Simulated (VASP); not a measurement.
Consider the following.

```
ZrN
1.0
    0.00000     2.23058     2.23058
    2.23058     0.00000     2.23058
    2.23058     2.23058     0.00000
Zr N
1 1
Cartesian
  0.00000   0.00000   0.00000
  2.23058   2.23058   2.23058
```

The numbers are results of PBEsol GGA, VASP's PBE PAW potentials (set 64) (plane waves; VASP 6.6.1), not measurements. Numerical set-up: 520 eV cut-off, 14×14×14 Γ-centred mesh, first-order Methfessel-Paxton smearing of 0.10 eV, potentials Zr_sv N.

Problem. Give the stress tensor in GPa (positive for a compressed cell).

Solution. 
```
19.10   0.00   0.00
 0.00  19.10   0.00
 0.00   0.00  19.10
```
The pressure is its mean diagonal, 19.10 GPa.

The compound is ZrN in the rock salt structure. This cell is one point of a volume scan, at 0.94 of the reference volume. The electron count is odd and the run is not spin-polarised, which forces a metal.
